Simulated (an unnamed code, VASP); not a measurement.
**Cross-check of ZrAs2S2 (1T-ZrS2 under arsenene, AC) between VASP and the unnamed code**

Wanted: the spread between two codes on one cell, functional and k mesh. Of the first pair: The structure shown is the start of the unnamed-code relaxation below; VASP solves that cell, so the two are compared at the walk's first step.

Program: the unnamed code. Level of theory: plane waves, with VASP 6.6.1 beside it; PBEsol with D3(BJ). Results are calculated unless marked as measured.

### 1. Starting point

The cell holds 5 atoms: 2 S, 1 Zr and 2 As. Its edges and angles: a = 3.645 Å, b = 3.645 Å, c = 46.151 Å, α = 90.0°, β = 90.0°, γ = 120.0°. Vacuum lies along c.

### 2. The unnamed code: relaxation, PBEsol with D3(BJ)

The unnamed code runs on its default PAW (the set named soft_2) files.

The two programs are compared at the cell with which this relaxation starts, whose forces are those of its first step.

File input.yaml:

```yaml
crystal:
  lattice:
    - [3.645, 0.0, 0.0]
    - [-1.8225, 3.1566625968, 0.0]
    - [0.0, 0.0, 46.1508041289]
  atoms:
    - { symbol: S, position: [0.6666666667, 0.3333333333, 0.4181942301] }
    - { symbol: Zr, position: [0.0, 0.0, 0.4523301914] }
    - { symbol: S, position: [0.3333333333, 0.6666666667, 0.4864661527] }
    - { symbol: As, position: [0.3333333333, 0.6666666667, 0.5514704372] }
    - { symbol: As, position: [0.0, 0.0, 0.5818057699] }
  periodic: [true, true, false]
kpoints:
  mp_grid: { grid: [12, 12, 1] }
hamiltonian:
  xc: pbesol
  dispersion: d3bj
scf:
  occupations: { method: fermi_dirac, width: 0.05 }
  convergence: { dr2_threshold: 1.0e-09 }
relax:
  f_tol: 0.004
  max_steps: 90
  cell: {}
output:
  write_potential: true
  write_density: true
  volumetric_format: npy
```

Launch:

```sh
dft run input.yaml --threads 8 --pin off --max-ram 12288MiB --backend cpu --events-out ev --progress --plain --runs-dir out
```

Numbers of over 12 decimals in the logs are rounded to 6 here.

The log of the run:

```text
Warning: relax.cell: scf.convergence.dr2_threshold = 1e-9 eV is looser than the 1.62321469461e-10 eV advised for a relaxation that steers and ends on the stress (1e-10 eV for each atom of the cell: 5, times the square of relax.cell.stress_2d_tol = 0.05 N/m over 17.6 Å (the atoms' height at the walk's start and 5 Å past either face), 2.849e-2 GPa, over a crystal's default 0.05). What an SCF threshold leaves in a stress goes as its square root, and in the free energy as the threshold itself, and one threshold admits the most on a small cell: [figures from the program's tests cut] Set scf.convergence.dr2_threshold to 1.62321469461e-10 eV or tighter. [rest of the remark cut]
Engine: dft, aarch64-unknown-linux-gnu
Pseudopotentials: kind: paw
Pseudopotential: S, paw, valence charge 6, recommended cutoff 420 eV (normal), S.paw
Pseudopotential: Zr, paw, valence charge 12, recommended cutoff 420 eV (normal), Zr.paw
Pseudopotential: As, paw, valence charge 15, recommended cutoff 420 eV (normal), As.paw
Functional definition: PBEsol
  exchange = pbesol_x
  correlation = pbesol_c
Crystal: 5 atoms, lattice volume = 531.013 Å³
Basis set: ecut = 420 eV, 10235 PW (Γ), exchange–correlation on 50×50×640 points (8 copies of the dense FFT grid, shifted against one another)
Bands: 33, of which v1, the nominal top of the filled ones, is band 27 counted from 1 (26 counted from 0)
Symmetry: 6 space group operations
Space group: P3m1 (ITA 156), of the structure as read, at distance tolerance 8.1e-5 Å
k-points: 19 of 144 (time reversal used)
Non-local potential: S, projectors of the file, l = 0: 2, l = 1: 2, l = 2: 2
Non-local potential: Zr, projectors of the file, l = 0: 3, l = 1: 2, l = 2: 2, l = 3: 2
Non-local potential: As, projectors of the file, l = 0: 2, l = 1: 2, l = 2: 3, l = 3: 1
PAW form: soft (Blöchl's): semilocal exchange-correlation on the pseudo side does not see the compensation charge
PAW frozen core: S, regenerated for the run's functional, and the local potential with it (the file was generated under x = pbe(κ = 0.804, μ = 0.219515), c = pbe(β = 0.066725))
PAW frozen core: Zr, regenerated for the run's functional, and the local potential with it (the file was generated under x = pbe(κ = 0.804, μ = 0.219515), c = pbe(β = 0.066725))
PAW frozen core: As, regenerated for the run's functional, and the local potential with it (the file was generated under x = pbe(κ = 0.804, μ = 0.219515), c = pbe(β = 0.066725))
PAW one-centre angular grid: S, 110 points (default); XC on 64 Gauss nodes
PAW one-centre angular grid: Zr, 590 points (default); XC on 64 Gauss nodes
PAW one-centre angular grid: As, 590 points (default); XC on 64 Gauss nodes
Initial density: superposition of atomic densities (neutral atoms: chi_scale 0, normalization atom), corrected by the library's trained network
Initial wavefunctions: pseudopotential atomic-orbital guess
Functional: x = pbesol(κ = 0.804, μ = 0.123457), c = pbesol(β = 0.046)
SCF iter   1: F=—  HF=-15529.903631 eV  |F-HF|=—  |Δ(HF+E_count)|=         —  Δρ=2.24e-3  dr2=1.17e-1  ethr=1.77e-3  ⟨swp⟩=13.1  Hψ=3859  notcnv=0
preconditioner: auto → LDOS  [insulator: Δε(μ)=0.437 eV  Ē_g=7.676 eV  σ=0.050 eV  W_gap=0.97  n_scr=26 (ndim 8)  ℏωp=8.2 eV  f_vac=0.755  D(μ)=0.06/eV (n_scr^D=2)  ε∞_Penn≈2.1  β→1.0]
SCF iter   2: F=—  HF=-15529.902106 eV  |F-HF|=—  |Δ(HF+E_count)|=   1.52e-3  Δρ=2.70e-3  dr2=1.12e-1  ethr=2.17e-4  ⟨swp⟩=4.1  Hψ=1457  notcnv=0  defer=11
SCF iter   3: F=—  HF=-15529.883316 eV  |F-HF|=—  |Δ(HF+E_count)|=   1.88e-2  Δρ=7.15e-4  dr2=1.06e-2  ethr=2.07e-4  ⟨swp⟩=3.0  Hψ=1037  notcnv=0  defer=11
SCF iter   4: F=—  HF=-15529.881609 eV  |F-HF|=—  |Δ(HF+E_count)|=   1.71e-3  Δρ=1.93e-4  dr2=1.13e-3  ethr=1.96e-5  ⟨swp⟩=2.9  Hψ=981  notcnv=0  defer=11
SCF iter   5: F=—  HF=-15529.881494 eV  |F-HF|=—  |Δ(HF+E_count)|=   1.15e-4  Δρ=8.57e-5  dr2=2.48e-4  ethr=2.08e-6  ⟨swp⟩=3.1  Hψ=936  notcnv=0  defer=11
SCF iter   6: F=—  HF=-15529.881483 eV  |F-HF|=—  |Δ(HF+E_count)|=   1.04e-5  Δρ=3.31e-5  dr2=2.44e-5  ethr=4.60e-7  ⟨swp⟩=2.7  Hψ=783  notcnv=0  defer=11
SCF iter   7: F=—  HF=-15529.881480 eV  |F-HF|=—  |Δ(HF+E_count)|=   3.70e-6  Δρ=2.00e-5  dr2=1.32e-5  ethr=4.52e-8  ⟨swp⟩=3.2  Hψ=1076  notcnv=0  defer=11
[...]
SCF iter   8: F=-15530.165385 eV  HF=-15530.165385 eV  |F-HF|=9.64e-11  |Δ(HF+E_count)|=  9.15e-10  Δρ=1.63e-7  dr2=2.51e-10  ethr=1.85e-12  ⟨swp⟩=10.9  Hψ=4371  notcnv=0
SCF 7 converged in 8 iterations: F = -15530.165385 eV  dr2 = 2.51e-10
relax step   7: F+E_penalty+E_count = -15530.16538460 eV  Δ(F+E_penalty+E_count) = -6.554e-6 eV  max|allowed force component| = 1.581e-3 eV/Å  Δτ_max = 0.0015 Å  P = +0.005 N/m  Ω = 507.328 Å³  energy of the carried Pulay correction = +5.329e-4 eV  fix = [c, alpha, beta]  reactions: c +0.000 N/m  (8 SCF iters, accepted)
Basis set: ecut = 420 eV, 9809 PW (Γ), exchange–correlation on 48×48×640 points (8 copies of the dense FFT grid, shifted against one another)
Initial wavefunctions: pseudopotential atomic-orbital guess (no wavefunctions were taken with the density)
iter 1 solved again at ethr=6.94e-8 eV; its pass at ethr=3.10e-3 eV (dr2=3.75e-5 eV) is discarded
SCF iter   1: F=—  HF=-15530.164803 eV  |F-HF|=—  |Δ(HF+E_count)|=         —  Δρ=1.44e-5  dr2=1.82e-7  ethr=6.94e-8  ⟨swp⟩=5.7  Hψ=6901  notcnv=0
preconditioner: auto → Resta (q_TF=auto, 1.878 Å⁻¹)  ε∞=2.1  [insulator: Δε(μ)=0.459 eV  Ē_g=8.085 eV  σ=0.050 eV  W_gap=0.98  n_scr=26 (ndim 8)  ℏωp=8.4 eV  f_vac=0.752  D(μ)=0.04/eV (n_scr^D=0)  ε∞_Penn≈2.1  vacuum switching on, ρ_ref=4.7e-3 e/Å³]
SCF iter   2: F=—  HF=-15530.164866 eV  |F-HF|=—  |Δ(HF+E_count)|=   6.30e-5  Δρ=8.06e-6  dr2=8.37e-8  ethr=3.36e-10  ⟨swp⟩=4.0  Hψ=1533  notcnv=0
SCF iter   3: F=—  HF=-15530.164866 eV  |F-HF|=—  |Δ(HF+E_count)|=   5.56e-8  Δρ=2.76e-6  dr2=6.75e-8  ethr=1.55e-10  ⟨swp⟩=3.1  Hψ=1113  notcnv=0
SCF iter   4: F=—  HF=-15530.164866 eV  |F-HF|=—  |Δ(HF+E_count)|=   1.31e-8  Δρ=1.77e-6  dr2=1.81e-7  ethr=1.25e-10  ⟨swp⟩=2.7  Hψ=902  notcnv=0  recentre
SCF iter   5: F=—  HF=-15530.164866 eV  |F-HF|=—  |Δ(HF+E_count)|=   1.32e-8  Δρ=1.20e-6  dr2=1.71e-8  ethr=1.25e-10  ⟨swp⟩=2.7  Hψ=968  notcnv=0
SCF iter   6: F=-15530.164866 eV  HF=-15530.164866 eV  |F-HF|=2.11e-10  |Δ(HF+E_count)|=  2.84e-10  Δρ=3.32e-7  dr2=5.72e-10  ethr=1.85e-12  ⟨swp⟩=13.5  Hψ=5550  notcnv=0
SCF 8 converged in 6 iterations: F = -15530.164866 eV  dr2 = 5.72e-10
relax step   8: F+E_penalty+E_count = -15530.16486573 eV  Δ(F+E_penalty+E_count) = +5.189e-4 eV  max|allowed force component| = 1.601e-3 eV/Å  Δτ_max = 0.0000 Å  P = +0.003 N/m  Ω = 507.328 Å³  fix = [c, alpha, beta]  reactions: c +0.000 N/m  stress off target by 3.10e-3 N/m on what of the cell is left free  SCF on the basis re-selected at this cell (its energy is not comparable with the rows above)  (6 SCF iters)
basis re-selected at this cell: Δ(F+E_penalty+E_count) = +5.189e-4 eV, ΔP = -0.002 N/m vs the last step (what re-selecting the basis moved, of the pressure what is left beyond the Pulay correction that the steps carried, after the strain that the cell walked since its last selection, with what the two solves' SCF thresholds leave and, on support functions, any second-order correction that the steps lacked; it is no measure of the basis error at this ecutwfc). The dense FFT grid was sized anew with the basis: this SCF ran on 24×24×320 points, the steps before it on 25×25×320, so part of this shift can come from that change (see relax.cell in the input reference). [rest of the remark cut]
WARN: The output density's exchange-correlation potential varies sharply where the density is thin. Do not read a vacuum level from v_tot or v_xc, or from such a field of the output density. On a cell that repeats whose density bears no net charge and no dipole along the vacuum's axis use v_es (v_loc + v_h of the components); under efield.dipole_correction with no amplitude use v_es + v_field, which holds any externa [...]
SCF converged after 6 iterations
Free energy (F): -15530.164866 eV
Harris-Foulkes:  -15530.164866 eV  (|F-HF|=2.11e-10)
Internal energy: -15530.164234 eV  (E = F + TS)
E sigma→0 (E₀):  -15530.164550 eV
Entropy (-TS):   -0.000631 eV (-0.126 meV/atom)
Fermi energy:    -5.426919 eV
--- Per-component energies (eV) ---
  E_band       = -1404.390830
  E_kinetic    = 753.807377
  E_local      = -203492.504201  (includes V_loc(G=0)·N_el)
  E_nonlocal   = -1199.997097
  E_hartree    = 101342.680759
  E_xc         = -511.067679
  E_vxc        = -524.568803  (∫ρ·V_xc dr)
  E_paw        = -7652.570637  (= ΣΔE_a)
  E_vpaw       = 373.510947  (= ΣTr[D̂ρ^β])
  E_aug_tail   = 0.000039  (compensation charges beyond the density's cutoff)
  E_ewald      = 95228.493232
  E_disp       = -1.228504  (pairwise vdW)
  E_core_change = 2.222476  (= ΣΔE_core)
  E_smearing   = -0.000631  (= −TS)
  E_closure    = -0.000000  (closes the sum)
  Σ components = -15530.164866   (vs F -15530.164866, Δ=0.00e0)
--- Forces (eV/Å), atoms counted from 1 ---
  atom   1  S     -0.00000000     0.00000000    -0.00060128
  atom   2  Zr     0.00000000     0.00000000     0.00018769
  atom   3  S      0.00000000    -0.00000000     0.00053905
  atom   4  As    -0.00000000     0.00000000    -0.00159973
  atom   5  As     0.00000000    -0.00000000     0.00148060
  max |Σ_I F_I| component: 6.32e-6 eV/Å
--- 2D stress c σ (N/m, compression-positive) ---
        0.003095       0.000000       0.000000
        0.000000       0.003095       0.000000
        0.000000       0.000000       0.000000
  P = ½ c Tr σ = 0.0031 N/m
--- Band table (eV; the first three rows and the last of 19) ---
  k-point 0: bands = [... 23 lower, -6.0429, -5.8852, -5.6751, -5.6751, -4.3994, -4.3994, -3.7589, -3.3211, ... 2 higher]
  k-point 1: bands = [... 23 lower, -6.5340, -6.2722, -5.8940, -5.8134, -4.3384, -4.1222, -3.4893, -2.8906, ... 2 higher]
  k-point 2: bands = [... 23 lower, -6.9857, -6.6691, -6.3734, -5.7315, -4.4578, -3.5995, -3.4450, -3.0944, ... 2 higher]
  k-point 18: bands = [... 23 lower, -8.0444, -7.9269, -7.6735, -7.2984, -3.8561, -3.4910, -2.9280, -2.8737, ... 2 higher]
  the weakly bound empty levels are not read free of the cell's end (no_gap_told)
--- Relaxed structure (7 steps of the walk, 6 accepted, 1 SCFs on fresh bases) ---
  F+E_penalty+E_count = -15530.16486573 eV   max|allowed force component| = 1.601e-3 eV/Å   (the final SCF, on the basis selected at the relaxed cell)
  cell:  # Å, volume = 507.3282 Å³
    - [3.562784, 0.0, 0]
    - [-1.781392, 3.085462, 0]
    - [0, 0, 46.1508041289]
  atoms:
    - { symbol: S, position: [0.666667, 0.333333, 0.419005] }
    - { symbol: Zr, position: [-1.4802973661453342e-17, -2.3684757860264055e-17, 0.451066] }
    - { symbol: S, position: [0.333333, 0.666667, 0.483036] }
    - { symbol: As, position: [0.333333, 0.666667, 0.553600] }
    - { symbol: As, position: [-1.4802973661453342e-17, -2.3684757860264055e-17, 0.583559] }
```

Run time: 37 s. Hardware: 8 threads of Arm Neoverse V2, shared host; peak memory 1.3 GiB.

(Continued in part 2 of 2.)

[Lines on the potential files, build, host, timing and source positions are cut from VASP's logs without a mark.]

[Logs are printed without paths, hosts, clocks, repeated set-up lines and the standing remarks that a program may print on its own settings, such as how far it seeks lower states.]

[Hosts, paths, dates, database ids (printed as entryN), source tags and the programs' standing remarks are cut or masked in the printed files.]

[VASP runs that did not converge can be left out without a line of their own.]
